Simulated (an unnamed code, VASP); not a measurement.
# Cross-check of SiSnSb2 (alpha-NaFeO2 type (invented)) between VASP and the unnamed code, part 2 of 2

One calculation is typed for both programs; each brings its own data sets. How far apart do they land? The cell is generated by rule, not measured, and may not be a known phase. The cell is taken from a series of runs on this material, whose earlier steps may have relaxed, scaled, displaced or heated it; both programs get it as it stands.

VASP 6.6.1 and the unnamed code.

So far: The starting structure; the unnamed code: relaxation of cell and atoms, LDA.

**3. VASP: relaxation of cell and atoms, LDA**

Level of this step: LDA; plane waves and PAW (Sn_d, Si, Sb); invented cell (VASP).

The same cell, functional (in two slightly different forms), mesh and smearing now go to VASP, with its own data sets.

Lines of VASP's logs that name or quote its potential files are left out.

File INCAR:

```
SYSTEM = SiSnSb2
PREC = Accurate
ENCUT = 500
EDIFF = 1E-07
NELM = 120
ISMEAR = 0
SIGMA = 0.1
LREAL = .FALSE.
ALGO = Normal
GGA = CA
NBANDS = 20
LORBIT = 11
LWAVE = .FALSE.
LCHARG = .FALSE.
ISIF = 3
IBRION = 2
NSW = 80
EDIFFG = -0.005
LASPH = .TRUE.
GGA_COMPAT = .FALSE.
NELMIN = 4
KPAR = 2
```

File POSCAR:

```
SiSnSb2
1.0
    2.0485730000      1.1827440000      6.7223620000
   -2.0485730000      1.1827440000      6.7223620000
    0.0000000000     -2.3654890000      6.7223620000
Sn Si Sb
1 1 2
Direct
    0.0000000000      0.0000000000      0.0000000000
    0.5000001200      0.5000001200      0.4999999087
    0.2408699345      0.2408699345      0.2408698327
    0.7591302560      0.7591302560      0.7591299351
```

File KPOINTS:

```
Automatic mesh
0
Gamma
12 12 12
0 0 0
```

PAW data sets: Sn_d, Si and Sb (LDA family, release 64).

Launch:

```console
> mpirun -np 2 vasp_std
```

Numbers of over 12 decimals in the logs are rounded to 6 here.

What it wrote:

```text
[banner, memory and clock lines left out]
running    2 mpi-ranks, on    1 nodes
 distrk:  each k-point on    1 cores,    2 groups
 distr:  one band on    1 cores,    1 groups

 POSCAR found type information on POSCAR SnSiSb
 POSCAR found :  3 types and       4 ions
 LDA part: xc-table for (Slater(with rela. corr.)+CA(PZ))
 , standard interpolation
 POSCAR, INCAR and KPOINTS ok, starting setup
 FFT: planning ... GRIDC
 FFT: planning ... GRID_SOFT
 FFT: planning ... GRID
 WAVECAR not read
 entering main loop
       N       E                     dE             d eps       ncg     rms          rms(c)
DAV:   1     0.191033922757E+03    0.19103E+03   -0.11604E+04  7580   0.140E+03
DAV:   2    -0.651623474630E+00   -0.19169E+03   -0.18599E+03  8220   0.348E+02
DAV:   3    -0.189945036947E+02   -0.18343E+02   -0.17813E+02  9028   0.102E+02
DAV:   4    -0.196815383281E+02   -0.68703E+00   -0.68022E+00  9208   0.205E+01
DAV:   5    -0.197027732000E+02   -0.21235E-01   -0.21225E-01 10996   0.382E+00    0.472E+00
DAV:   6    -0.196243547498E+02    0.78418E-01   -0.21671E-01  9876   0.331E+00    0.279E+00
DAV:   7    -0.196108161091E+02    0.13539E-01   -0.35706E-02  8600   0.111E+00    0.750E-01
DAV:   8    -0.196089708937E+02    0.18452E-02   -0.22550E-03 10848   0.333E-01    0.107E-01
DAV:   9    -0.196089248933E+02    0.46000E-04   -0.54302E-04  8696   0.144E-01    0.516E-02
DAV:  10    -0.196089285805E+02   -0.36873E-05   -0.40513E-05  9544   0.415E-02    0.139E-02
DAV:  11    -0.196089281966E+02    0.38394E-06   -0.49219E-06  9540   0.181E-02    0.517E-03
DAV:  12    -0.196089280407E+02    0.15592E-06   -0.13187E-06 10008   0.899E-03    0.276E-03
DAV:  13    -0.196089280428E+02   -0.21250E-08   -0.13848E-07  5392   0.422E-03
   1 F= -.19608928E+02 E0= -.19603498E+02  d E =-.196089E+02
[...]
2 F= -.19612092E+02 E0= -.19606706E+02  d E =-.316377E-02
[...]
3 F= -.19615572E+02 E0= -.19610275E+02  d E =-.664418E-02
[...]
4 F= -.19615612E+02 E0= -.19610284E+02  d E =-.668396E-02
[...]
5 F= -.19615506E+02 E0= -.19610206E+02  d E =0.106207E-03
[...]
6 F= -.19615821E+02 E0= -.19610504E+02  d E =-.208670E-03
[...]
7 F= -.19615821E+02 E0= -.19610505E+02  d E =-.208613E-03
 curvature:  -0.38 expect dE=-0.191E-05 dE for cont linesearch -0.536E-07
 ZBRENT: accuracy reached
 trial: gam= 0.03561 g(F)=  0.382E-05 g(S)=  0.114E-05 ort =-0.100E-04 (trialstep = 0.133E+01)
 search vector abs. value=  0.516E-05
 bond charge predicted
       N       E                     dE             d eps       ncg     rms          rms(c)
DAV:   1    -0.196158254185E+02   -0.48025E-05   -0.16366E-04  8168   0.866E-02    0.751E-03
DAV:   2    -0.196158251578E+02    0.26072E-06   -0.91270E-06  9200   0.277E-02    0.427E-03
DAV:   3    -0.196158246709E+02    0.48691E-06   -0.92398E-07  9500   0.131E-02    0.120E-03
DAV:   4    -0.196158246435E+02    0.27425E-07   -0.11231E-07  4844   0.342E-03
   8 F= -.19615825E+02 E0= -.19610511E+02  d E =-.403013E-05
 trial-energy change:   -0.000004  1 .order   -0.000005   -0.000006   -0.000003
 step:   2.8211(harm=  2.8211)  dis= 0.00093  next Energy=   -19.615827 (dE=-0.649E-05)
 reached required accuracy - stopping structural energy minimisation
```

OUTCAR, selected parts (step 3):

```text
ion  position               nearest neighbor table
   1  0.000  0.000  0.000-   3 3.01   3 3.01   4 3.01   3 3.01   4 3.01   4 3.01
   2  0.500  0.500  0.500-   3 2.80   3 2.80   4 2.80   4 2.80   3 2.80   4 2.80
   3  0.241  0.241  0.241-   2 2.80   2 2.80   2 2.80   1 3.01   1 3.01   1 3.01
   4  0.759  0.759  0.759-   2 2.80   2 2.80   2 2.80   1 3.01   1 3.01   1 3.01

  LATTYP: Found a trigonal (rhomboedric) cell.
 ALAT       =     7.1264076199
 COS(alpha) =     0.8347309090

 Subroutine GETGRP returns: Found 12 space group operations
 (whereof 12 operations were pure point group operations)

The static configuration has the point symmetry D_3d.

 Found    189 irreducible k-points:

   k-points           NKPTS =    189   k-points in BZ     NKDIM =    189   number of bands    NBANDS=     20

   dimension x,y,z NGX =    54 NGY =   54 NGZ =   54
   dimension x,y,z NGXF=   108 NGYF=  108 NGZF=  108

   ENCUT  =  500.0 eV  36.75 Ry    6.06 a.u.  12.99 12.99 12.99*2*pi/ulx,y,z

   NELECT =      28.0000    total number of electrons

 k-points in reciprocal lattice and weights: Automatic mesh
   0.00000000  0.00000000  0.00000000       0.001
   0.08333333 -0.00000000 -0.00000000       0.003
   0.16666667  0.00000000 -0.00000000       0.003
   0.25000000 -0.00000000 -0.00000000       0.003
   0.33333333 -0.00000000 -0.00000000       0.003
   0.41666667 -0.00000000  0.00000000       0.003
   0.50000000 -0.00000000 -0.00000000       0.002
   0.08333333  0.08333333 -0.00000000       0.003
   0.16666667  0.08333333 -0.00000000       0.007
[...]
-0.41666667  0.50000000  0.41666667       0.003
   0.50000000  0.50000000  0.50000000       0.001

 average (electrostatic) potential at core
       1 -98.7195       2 -83.3892       3 -85.4620       4 -85.4620

 E-fermi :   8.0243

 k-point     1 :       0.0000    0.0000    0.0000
  band No.  band energies     occupation
    ...
     10       6.9850      2.00000
     11       7.1090      2.00000
     12       7.1090      2.00000
     13       7.8634      1.97718
     14       7.8634      1.97718
     15       9.1092      0.00000
     16       9.1092      0.00000
     17       9.7652      0.00000
     18       9.8383      0.00000
     19      12.9271      0.00000
    ...

 k-point     2 :       0.0833   -0.0000   -0.0000
  band No.  band energies     occupation
    ...
     10       6.6228      2.00000
     11       6.8473      2.00000
     12       7.0519      2.00000
     13       7.6932      2.00000
     14       7.9708      1.55053
     15       8.5855      0.00000
     16       9.4894      0.00000
     17      10.3987      0.00000
     18      11.0190      0.00000
     19      11.9713      0.00000
    ...

 k-point     3 :       0.1667    0.0000   -0.0000
  band No.  band energies     occupation
    ...
     10       5.2160      2.00000
     11       6.3533      2.00000
     12       6.8180      2.00000
     13       7.3170      2.00000
     14       7.7746      1.99959
     15       9.1996      0.00000
     16      10.2686      0.00000
     17      10.2743      0.00000
     18      11.2933      0.00000
     19      12.5453      0.00000
    ...

  Total        0.0017441      0.0017441      0.0047985      0.0000000     -0.0000000      0.0000000
  in kB        0.0285820      0.0285820      0.0786366      0.0000000     -0.0000000      0.0000000
  external PRESSURE =       0.0452669 kB  Pullay stress =       0.0000000 kB

  energy-cutoff  :      500.00
  volume of cell :       97.77
      direct lattice vectors                 reciprocal lattice vectors
     2.029201786  1.171560016  6.854039229     0.246402306  0.142260419  0.048633130
    -2.029201786  1.171560016  6.854039229    -0.246402306  0.142260419  0.048633130
     0.000000000 -2.343121043  6.854039232     0.000000000 -0.284520838  0.048633109

 POSITION                                       TOTAL-FORCE (eV/Angst)
 -----------------------------------------------------------------------------------
      0.00000      0.00000      0.00000        -0.000000      0.000000      0.000000
      0.00000     -0.00000     10.28106         0.000000      0.000000      0.000000
      0.00000     -0.00000      4.94736        -0.000000      0.000000     -0.003234
      0.00000     -0.00000     15.61476        -0.000000     -0.000000      0.003234
 -----------------------------------------------------------------------------------
    total drift:                               -0.000000     -0.000166     -0.000125

  FREE ENERGIE OF THE ION-ELECTRON SYSTEM (eV)
  ---------------------------------------------------
  free  energy   TOTEN  =       -19.6158246435 eV

  energy  without entropy=      -19.6051968386  energy(sigma->0) =      -19.61051074

 reached required accuracy - stopping structural energy minimisation

 total charge
# of ion       s       p       d       tot
------------------------------------------
    1        1.261   1.010   9.991  12.262
    2        0.837   0.736   0.000   1.572
    3        1.189   1.228   0.047   2.464
    4        1.189   1.228   0.047   2.464
--------------------------------------------------
tot          4.476   4.201  10.085  18.762

[... 3 further parts left out ...]
```

The run keeps the 12 symmetry operations of its start, so it cannot find a distortion of lower symmetry.

**4. Side by side**

Known differences besides the potentials themselves: the two LDA forms differ slightly; the data sets hold 48 valence electrons in the unnamed code (on its default PAW (the set named soft_2) files) and 28 in VASP; the cutoff is 420 eV in the unnamed code and 500 eV in VASP; VASP's log shows a relativistic correction to its local exchange, the unnamed code's none; the unnamed code adds a Pulay correction to the stress that steers its cell, VASP none. Total energies have different zeros and are not compared.

The two programs side by side:

```tsv
quantity	unnamed code	VASP	difference
volume (Å³)	97.46	97.77	-0.31 %
edge a after relaxation, in the typed setting (Å)	7.237	7.244	-0.09 %
```

**5. Outcome**

- difference in volume (relaxation of cell and atoms, LDA): -0.31 %

**Reading.** The difference in volume is -0.31 % (relaxation of cell and atoms, LDA), within the 1.2 % picked in this series as the mark of a large difference, as far as the stopping tolerances let one tell. The data sets hold unlike numbers of valence electrons (48 in the unnamed code and 28 in VASP), so part of the differences may come from the potentials. 1 further pair of this series is not shown here. How closely two codes agree says nothing of how well the functional describes the real material.

[Lines on the potential files, build, host, timing and source positions are cut from VASP's logs without a mark.]

[Logs are printed without paths, hosts, clocks, repeated set-up lines and the standing remarks that a program may print on its own settings, such as how far it seeks lower states.]

[Hosts, paths, dates, database ids (printed as entryN), source tags and the programs' standing remarks are cut or masked in the printed files.]

[VASP runs that did not converge can be left out without a line of their own.]
